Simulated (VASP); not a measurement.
These are PBE GGA, VASP's PBE PAW potentials (set 64) (plane waves; VASP) values and carry that method's errors.

VASP input:

POSCAR:
```
Si on Ti
1.0
  7.6805940000   0.0000000000   0.0000000000
 -3.8402970000   6.6515890000   0.0000000000
  0.0000000000   0.0000000000  31.2750760000
Ti Si
28 24
Cart
  1.6421119166   0.2902934908   7.6062547053
  1.6668652540   0.2519384565  12.2744771267
  0.5738346403   1.5658546280   9.7854517169
  0.3542993499   1.6347086732  14.5991496039
  1.0938216193   3.1840636056   7.6533015332
  1.2287411754   3.0118140462  12.1121933844
 -0.0000038403   4.4343948839   9.8299545300
 -0.0000038403   4.4343948839  13.9288699438
  0.5359060050   6.0068344326   7.6533015332
  0.6176187328   6.2098029663  12.1121933844
  3.2397830649   0.6434672734   9.7361114158
  3.3259317067   0.7442545824  14.4596551557
  3.8403008403   2.2171941161   7.5970698285
  3.8403008403   2.2171941161  12.0772535607
  2.7776645164   3.5241211458   9.7361114158
  2.8218745716   3.3991205848  14.4596551557
  3.2706425990   5.0843317302   7.6062547053
  3.2250494935   5.0820722300  12.2744771267
  2.1973096873   6.3656170233   9.7854517169
  2.2474479756   6.1410668770  14.5991496039
  6.6081364844   1.2769637790   7.6062547053
  6.6289762524   1.3175783136  12.2744771267
  5.5034434187   2.4840005808   9.7361114158
  5.3730847206   2.5082138334  14.4596551557
 -1.6297276243   4.1122799618   7.6533015332
 -1.8463599082   4.0815609875  12.1121933844
 -2.7711443277   5.3717063488   9.7854517169
 -2.6017473255   5.5274024498  14.5991496039
  3.8403008403   2.2171941161  17.2545748905
  1.8537960205   1.0106418593  16.6673597963
  1.9551123419   3.3333993841  20.6668374194
  3.8403008403   2.2171941161  19.7668398053
  1.9267253558   1.1072032761  23.7962543753
  1.9415644358   3.3206699609  23.0679631397
  1.8440073131   5.5506445046  17.5534823042
 -0.0000038403   4.4343948839  16.4573917463
  3.8162290557   0.0264771309  20.6668374194
  1.9100752147   5.5659900617  19.9408522640
 -0.0000038403   4.4343948839  23.6543678248
  3.8340270131   0.0211090132  23.0679631397
  0.0447065483   2.2793096947  17.5534823042
  5.8784505571   1.1001200429  16.6673597963
  5.7495496024   3.2917124850  20.6668374194
  0.0249622400   2.2144204394  19.9408522640
  5.7583612429   1.1149979866  23.7962543753
  5.7452995499   3.3098100266  23.0679631397
 -1.8887023405   5.4732171491  17.5534823042
  3.7886329027   4.5408337487  16.6673597963
  0.0000000000   0.0000000000  20.7372816101
 -1.9350259350   5.5227608480  19.9408522640
  3.8357928815   4.4293943882  23.7962543753
  0.0000000000   0.0000000000  23.1592241961
```

**KPOINTS**
```
Automatic mesh
0
Gamma
4 4 1
0 0 0
```

INCAR:
```
LWAVE = .FALSE.
LCHARG = .FALSE.
LASPH = .TRUE.   # aspherical one-centre terms
DIPOL = 0.5 0.5 0.5
ENCUT = 350   # plane-wave cut-off (eV)
EDIFF = 1E-6   # SCF stop (eV)
NELMIN = 4
LDIPOL = .TRUE.
PREC = Normal
ALGO = Normal   # blocked Davidson
NELM = 100   # most electronic steps
LVHAR = .TRUE.
ISMEAR = 1
LREAL = Auto
LMAXMIX = 4   # l cut-off of mixed one-centre charges
SIGMA = 0.1   # width (eV)
LORBIT = 11
IDIPOL = 3
GGA = PE   # PBE
SYSTEM = Si on Ti
SYMPREC = 1E-4
```

POTCAR, in this order: Ti Si (PBE.64 set). Program: vasp_std. Read from the step before: WAVECAR.

The resulting files:

**OSZICAR**
```
       N       E                     dE             d eps       ncg     rms          rms(c)
DAV:   1    -0.334600796068E+03   -0.33460E+03   -0.37844E-03  1568   0.136E-01    0.194E-01
DAV:   2    -0.335244156897E+03   -0.64336E+00   -0.15865E+00  1896   0.229E+00    0.428E+00
DAV:   3    -0.334612398391E+03    0.63176E+00   -0.15202E+00  1904   0.247E+00    0.854E-01
DAV:   4    -0.334603554281E+03    0.88441E-02   -0.83804E-02  1744   0.762E-01    0.429E-01
DAV:   5    -0.334600167757E+03    0.33865E-02   -0.22734E-02  1576   0.400E-01    0.146E-01
DAV:   6    -0.334600261034E+03   -0.93277E-04   -0.55773E-03  1568   0.185E-01    0.152E-01
DAV:   7    -0.334599826490E+03    0.43454E-03   -0.21245E-03  1464   0.121E-01    0.306E-02
DAV:   8    -0.334599819368E+03    0.71220E-05   -0.21737E-04  1536   0.347E-02    0.160E-02
DAV:   9    -0.334599817207E+03    0.21608E-05   -0.23076E-05  1392   0.126E-02    0.821E-03
DAV:  10    -0.334599816836E+03    0.37115E-06   -0.53152E-06  1168   0.572E-03
   1 F= -.33459982E+03 E0= -.33460261E+03  d E =0.839385E-02
```

OUTCAR:
```
------------------------ aborting loop because EDIFF is reached ----------------------------------------
  FORCE on cell =-STRESS in cart. coord.  units (eV):
  Direction    XX          YY          ZZ          XY          YZ          ZX
  --------------------------------------------------------------------------------------
  Total        3.6692559      3.6692554     -4.8579741     -0.0000014     -0.0000000     -0.0000000
  in kB        3.6793407      3.6793401     -4.8713259     -0.0000014     -0.0000000     -0.0000000
  external PRESSURE =       0.8291183 kB  Pullay stress =       0.0000000 kB
  volume of cell :     1597.79
      direct lattice vectors                 reciprocal lattice vectors
     7.680594000  0.000000000  0.000000000     0.130198263  0.075170008  0.000000000
    -3.840297000  6.651589000  0.000000000     0.000000000  0.150340016  0.000000000
     0.000000000  0.000000000 31.275076000     0.000000000  0.000000000  0.031974343
 POSITION                                       TOTAL-FORCE (eV/Angst)
 -----------------------------------------------------------------------------------
      1.64211      0.29029      7.60625        -0.077843     -0.022788     -0.112208
      1.66687      0.25194     12.27448        -0.005952     -0.023470      0.011365
      0.57383      1.56585      9.78545        -0.002321     -0.008272      0.040073
      0.35430      1.63471     14.59915         0.018829      0.030817      0.059759
      1.09382      3.18406      7.65330        -0.050984     -0.021313     -0.027974
      1.22874      3.01181     12.11219        -0.036907      0.042583      0.127257
     -0.00000      4.43439      9.82995         0.000000     -0.000000      0.126678
     -0.00000      4.43439     13.92887         0.000000     -0.000000     -0.036382
      0.53591      6.00683      7.65330         0.043950     -0.033497     -0.027974
      0.61762      6.20980     12.11219        -0.018424     -0.053253      0.127257
      3.23978      0.64347      9.73611        -0.003739      0.028573      0.072095
      3.32593      0.74425     14.45966        -0.008747     -0.017881     -0.019263
      3.84030      2.21719      7.59707        -0.000000     -0.000000     -0.018726
      3.84030      2.21719     12.07725         0.000000     -0.000000      0.021467
      2.77766      3.52412      9.73611         0.026615     -0.011048      0.072095
      2.82187      3.39912     14.45966        -0.011112      0.016515     -0.019263
      3.27064      5.08433      7.60625         0.019186      0.078808     -0.112208
      3.22505      5.08207     12.27448        -0.017350      0.016890      0.011365
      2.19731      6.36562      9.78545         0.008324      0.002126      0.040073
      2.24745      6.14107     14.59915        -0.036103      0.000897      0.059759
      6.60814      1.27696      7.60625         0.058657     -0.056020     -0.112208
      6.62898      1.31758     12.27448         0.023302      0.006581      0.011365
      5.50344      2.48400      9.73611        -0.022875     -0.017525      0.072095
      5.37308      2.50821     14.45966         0.019858      0.001365     -0.019263
     -1.62973      4.11228      7.65330         0.007034      0.054810     -0.027974
     -1.84636      4.08156     12.11219         0.055331      0.010671      0.127257
     -2.77114      5.37171      9.78545        -0.006003      0.006146      0.040073
     -2.60175      5.52740     14.59915         0.017274     -0.031715      0.059759
      3.84030      2.21719     17.25457         0.000000     -0.000000     -0.036859
      1.85380      1.01064     16.66736         0.087820     -0.041715     -0.085383
      1.95511      3.33340     20.66684         0.002300     -0.034713     -0.055025
      3.84030      2.21719     19.76684        -0.000000     -0.000000     -0.020278
      1.92673      1.10720     23.79625        -0.006975      0.140009     -0.009553
      1.94156      3.32067     23.06796         0.011065     -0.133059      0.016635
      1.84401      5.55064     17.55348        -0.056810      0.058121      0.097597
     -0.00000      4.43439     16.45739         0.000000     -0.000000      0.135289
      3.81623      0.02648     20.66684         0.028913      0.019348     -0.055025
      1.91008      5.56599     19.94085        -0.061541      0.011422     -0.056955
     -0.00000      4.43439     23.65437        -0.000000     -0.000000     -0.185832
      3.83403      0.02111     23.06796         0.109700      0.076112      0.016635
      0.04471      2.27931     17.55348         0.078740      0.020138      0.097597
      5.87845      1.10012     16.66736        -0.007784      0.096912     -0.085383
      5.74955      3.29171     20.66684        -0.031212      0.015365     -0.055025
      0.02496      2.21442     19.94085         0.040662      0.047586     -0.056955
      5.75836      1.11500     23.79625        -0.117764     -0.076045     -0.009553
      5.74530      3.30981     23.06796        -0.120765      0.056947      0.016635
     -1.88870      5.47322     17.55348        -0.021929     -0.078260      0.097597
      3.78863      4.54083     16.66736        -0.080037     -0.055197     -0.085383
      0.00000      0.00000     20.73728        -0.000000     -0.000000     -0.002052
     -1.93503      5.52276     19.94085         0.020879     -0.059007     -0.056955
      3.83579      4.42939     23.79625         0.124738     -0.063964     -0.009553
      0.00000      0.00000     23.15922         0.000000     -0.000000     -0.158560
 -----------------------------------------------------------------------------------
    total drift:                               -0.000386      0.000211      0.010182
  FREE ENERGIE OF THE ION-ELECTRON SYSTEM (eV)
  ---------------------------------------------------
  free  energy   TOTEN  =      -334.5998168362 eV

  energy  without entropy=     -334.6082106853  energy(sigma->0) =     -334.60261479

 total charge

# of ion       s       p       d       tot
------------------------------------------
    1        0.572   0.454   2.409   3.435
    2        0.544   0.604   2.376   3.525
    3        0.569   0.626   2.426   3.621
    4        0.501   0.547   2.378   3.425
    5        0.573   0.463   2.409   3.444
    6        0.558   0.585   2.442   3.586
    7        0.556   0.605   2.399   3.560
    8        0.534   0.595   2.543   3.672
    9        0.573   0.463   2.409   3.444
   10        0.558   0.585   2.442   3.586
   11        0.571   0.635   2.445   3.652
   12        0.529   0.531   2.444   3.503
   13        0.568   0.452   2.394   3.414
   14        0.579   0.636   2.457   3.671
   15        0.571   0.635   2.445   3.652
   16        0.529   0.531   2.444   3.503
   17        0.572   0.454   2.409   3.435
   18        0.544   0.604   2.376   3.525
   19        0.569   0.626   2.426   3.621
   20        0.501   0.547   2.378   3.425
   21        0.572   0.454   2.409   3.435
   22        0.544   0.604   2.376   3.525
   23        0.571   0.635   2.445   3.652
   24        0.529   0.531   2.444   3.503
   25        0.573   0.463   2.409   3.444
   26        0.558   0.585   2.442   3.586
   27        0.569   0.626   2.426   3.621
   28        0.501   0.547   2.378   3.425
   29        0.760   0.859   0.000   1.619
   30        0.753   0.931   0.000   1.684
   31        0.766   0.901   0.000   1.667
   32        0.773   0.885   0.000   1.657
...
```
(Selected blocks of OUTCAR.)

This is a single-point run, converged electronically, on a geometry that is not fully relaxed: forces reach 0.19 eV/Å.

The cell is a stack of two materials on one in-plane lattice.
